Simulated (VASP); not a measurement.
Data:

```xyz
2
Lattice="0.0000 2.9565 2.9565 2.9565 0.0000 2.9565 2.9565 2.9565 0.0000" Properties=species:S:1:pos:R:3 pbc="T T T"
Eu     0.0000     0.0000     0.0000
S      2.9565     2.9565     2.9565
```

All values below come from PBE GGA with D3 dispersion (Becke-Johnson damping), VASP's PBE PAW potentials (set 64) (plane waves; VASP). Run with 520 eV cut-off, 8×8×8 Γ-centred mesh, Gaussian smearing of 0.050 eV, potentials Eu_2 S.

The 4f electrons are frozen in the core of the lanthanide potential, so 4f levels, which can set the real gap, and their magnetism are missing.

Question: Give the stress tensor in GPa (positive for a compressed cell).

Answer: 
```
-3.23   0.00   0.00
 0.00  -3.23   0.00
 0.00   0.00  -3.23
```
The pressure is its mean diagonal, -3.23 GPa.

The compound is EuS in the rock salt structure. This cell is one point of a volume scan, at 1.06 of the reference volume.
